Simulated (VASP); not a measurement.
These are PBE GGA, VASP's PBE PAW potentials (set 64) (plane waves; VASP) values and carry that method's errors.

A VASP calculation is set up with these files.

INCAR:
```
! general
SYSTEM=Be2C
PREC  =Accurate
ENCUT =400   ! plane-wave cut-off (eV)
LREAL =.FALSE.
LASPH =.TRUE.

! electronic loop
EDIFF =1E-6
NELM  =100
ALGO  =Normal   ! blocked Davidson

! smearing
ISMEAR=0
SIGMA =0.01

! functional
GGA   =PE   ! PBE

! ions
ISIF  =2

! output
LWAVE =.FALSE.
LCHARG=.FALSE.
```

**POSCAR**
```
Be2C
1
    0.0000000000     2.1622550000     2.1622550000
    2.1622550000     0.0000000000     2.1622550000
    2.1622550000     2.1622550000     0.0000000000
Be C
2 1
Direct
  0.7565760000   0.7605120000   0.7489060000
  0.2555530000   0.2684760000   0.2272800000
 -0.0121290000  -0.0289880000   0.0238130000
```

File KPOINTS:
```
Automatic mesh
0
Gamma
13 13 13
0 0 0
```

POTCAR, in this order: Be C (PBE.64 set). Program: vasp_std.

The run wrote:

### OUTCAR
```
 ion  position               nearest neighbor table
   1  0.757  0.761  0.749-   3 1.79   3 1.81   3 1.92   3 1.97   2 2.11   2 2.13   2 2.15   2 2.18
                             2 2.19   2 2.21
   2  0.256  0.268  0.227-   3 1.76   3 1.83   3 1.92   3 1.99   1 2.11   1 2.13   1 2.15   1 2.18
                             1 2.19   1 2.21
   3  0.988  0.971  0.024-   2 1.76   1 1.79   1 1.81   2 1.83   1 1.92   2 1.92   1 1.97   2 1.99
  LATTYP: Found a face centered cubic cell.
 ALAT       =     4.3245100000
 Subroutine PRICEL returns:
 Original cell was already a primitive cell.
 Subroutine GETGRP returns: Found  1 space group operations
The static configuration has the point symmetry C_1 .
The dynamic configuration has the point symmetry C_1 .
 Subroutine INISYM returns: Found  1 space group operations
 Subroutine IBZKPT returns following result:
 Found   1099 irreducible k-points:

 Following reciprocal coordinates:
            Coordinates               Weight
  0.000000  0.000000  0.000000      1.000000
  0.076923  0.000000  0.000000      2.000000
  0.000000  0.076923  0.000000      2.000000
  0.000000  0.000000  0.076923      2.000000
  0.076923  0.076923  0.076923      2.000000
  0.153846  0.000000  0.000000      2.000000
  0.000000  0.153846  0.000000      2.000000
  0.000000  0.000000  0.153846      2.000000
  0.153846  0.153846  0.153846      2.000000
  0.230769  0.000000  0.000000      2.000000
  0.000000  0.230769  0.000000      2.000000
  0.000000  0.000000  0.230769      2.000000
  0.230769  0.230769  0.230769      2.000000
  0.307692  0.000000  0.000000      2.000000
  0.000000  0.307692  0.000000      2.000000
  0.000000  0.000000  0.307692      2.000000
  0.307692  0.307692  0.307692      2.000000
  0.384615  0.000000  0.000000      2.000000
  0.000000  0.384615  0.000000      2.000000
  0.000000  0.000000  0.384615      2.000000
  0.384615  0.384615  0.384615      2.000000
  0.461538  0.000000  0.000000      2.000000
  0.000000  0.461538  0.000000      2.000000
  0.000000  0.000000  0.461538      2.000000
  0.461538  0.461538  0.461538      2.000000
  0.076923  0.076923  0.000000      2.000000
  0.000000  0.076923  0.076923      2.000000
  0.076923  0.000000  0.076923      2.000000
  0.153846  0.076923  0.000000      2.000000
  0.000000  0.153846  0.076923      2.000000
  0.076923  0.000000  0.153846      2.000000
  0.076923  0.076923 -0.076923      2.000000
  0.153846  0.076923  0.153846      2.000000
  0.076923  0.153846  0.000000      2.000000
  0.076923 -0.076923 -0.076923      2.000000
  0.153846  0.153846  0.076923      2.000000
  0.000000  0.076923  0.153846      2.000000
 -0.076923  0.076923 -0.076923      2.000000
  0.076923  0.153846  0.153846      2.000000
  0.153846  0.000000  0.076923      2.000000
   k-points           NKPTS =   1099   k-points in BZ     NKDIM =   1099   number of bands    NBANDS=      8
   number of dos      NEDOS =    301   number of ions     NIONS =      3
   total plane-waves  NPLWV =   8000
   dimension x,y,z NGX =    20 NGY =   20 NGZ =   20
   dimension x,y,z NGXF=    40 NGYF=   40 NGZF=   40
   ions per type =               2   1
   PREC   = accura    normal or accurate (medium, high low for compatibility)
   ISTART =      0    job   : 0-new  1-cont  2-samecut
   ICHARG =      2    charge: 1-file 2-atom 10-const
   ISPIN  =      1    spin polarized calculation?
   LNONCOLLINEAR =      F non collinear calculations
   LSORBIT =      F    spin-orbit coupling
   INIWAV =      1    electr: 0-lowe 1-rand  2-diag
   ENCUT  =  400.0 eV  29.40 Ry    5.42 a.u.   4.99  4.99  4.99*2*pi/ulx,y,z
   NELM   =    100;   NELMIN=  2; NELMDL= -5     # of ELM steps
   EDIFF  = 0.1E-05   stopping-criterion for ELM
...
```

**OSZICAR**
```
       N       E                     dE             d eps       ncg     rms          rms(c)
DAV:   1     0.233809024085E+00    0.23381E+00   -0.34650E+03 17880   0.728E+02
DAV:   2    -0.182568016156E+02   -0.18491E+02   -0.17592E+02 27368   0.110E+02
DAV:   3    -0.185083856705E+02   -0.25158E+00   -0.25158E+00 21152   0.143E+01
DAV:   4    -0.185094124566E+02   -0.10268E-02   -0.10268E-02 29344   0.921E-01
DAV:   5    -0.185094128181E+02   -0.36154E-06   -0.36154E-06 21264   0.118E-02    0.551E+00
DAV:   6    -0.174118454261E+02    0.10976E+01   -0.42735E+00 18640   0.116E+01    0.225E+00
DAV:   7    -0.173478977689E+02    0.63948E-01   -0.17624E-01 28928   0.340E+00    0.131E+00
DAV:   8    -0.173377144247E+02    0.10183E-01   -0.14187E-02 18152   0.154E+00    0.128E-01
DAV:   9    -0.173377575961E+02   -0.43171E-04   -0.60462E-04 30208   0.227E-01    0.917E-02
DAV:  10    -0.173377767312E+02   -0.19135E-04   -0.15775E-04 19592   0.104E-01    0.162E-02
DAV:  11    -0.173377790180E+02   -0.22868E-05   -0.12778E-05 25384   0.320E-02    0.122E-02
DAV:  12    -0.173377803876E+02   -0.13696E-05   -0.17444E-06 19416   0.128E-02    0.129E-03
DAV:  13    -0.173377803377E+02    0.49947E-07   -0.19116E-08  9784   0.159E-03
   1 F= -.17337780E+02 E0= -.17337780E+02  d E =-.367282E-15
```

**OUTCAR**
```
------------------------ aborting loop because EDIFF is reached ----------------------------------------
  FORCE on cell =-STRESS in cart. coord.  units (eV):
  Direction    XX          YY          ZZ          XY          YZ          ZX
  --------------------------------------------------------------------------------------
  Total        0.2850456      0.3240320      0.2934670     -0.0151676     -0.2558436      0.0309024
  in kB       22.5878175     25.6772043     23.2551474     -1.2019242    -20.2737667      2.4487931
  external PRESSURE =      23.8400564 kB  Pullay stress =       0.0000000 kB
  volume of cell :       20.22
      direct lattice vectors                 reciprocal lattice vectors
     0.000000000  2.162255000  2.162255000    -0.231240071  0.231240071  0.231240071
     2.162255000  0.000000000  2.162255000     0.231240071 -0.231240071  0.231240071
     2.162255000  2.162255000  0.000000000     0.231240071  0.231240071 -0.231240071
  FREE ENERGIE OF THE ION-ELECTRON SYSTEM (eV)
  ---------------------------------------------------
  free  energy   TOTEN  =       -17.3377803377 eV

  energy  without entropy=      -17.3377803377  energy(sigma->0) =      -17.33778034
```
(Selected blocks of OUTCAR.)

At this cut-off the stress carries a Pulay error, which pulls relaxed volumes low.

The structure comes from a computed database's Be2C entry; how it stands against other phases isn't given here. The cell was not relaxed at this level, atoms are displaced from their ideal sites.
